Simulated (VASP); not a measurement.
Consider the following.

```yaml
crystal:
  lattice:
    - [0.00000, 2.24484, 2.24484]
    - [2.24484, 0.00000, 2.24484]
    - [2.24484, 2.24484, 0.00000]
  atoms:
    - { symbol: B, position: [0.00000, 0.00000, 0.00000] }
    - { symbol: P, position: [0.25000, 0.25000, 0.25000] }
```

Calculation: LDA (Ceperley-Alder, Perdew-Zunger), VASP's LDA PAW potentials (set 64) (plane waves; VASP). Run with 520 eV cut-off, 14×14×14 Γ-centred mesh, Gaussian smearing of 0.010 eV, potentials B P.

Problem. The job: BP (zinc blende), 2 atoms, LDA, DFPT for ε, Born charges and Γ modes, 520 eV, 14×14×14 Γ-centred mesh. Roughly how much core time does it take on a busy server core?

Solution. About 8 core-minutes (one run on a shared machine, a rough figure). It had 104 irreducible k-points, 8 bands, up to 624 plane waves and 124 electronic steps.

The compound is BP in the zinc blende structure. It was relaxed first.
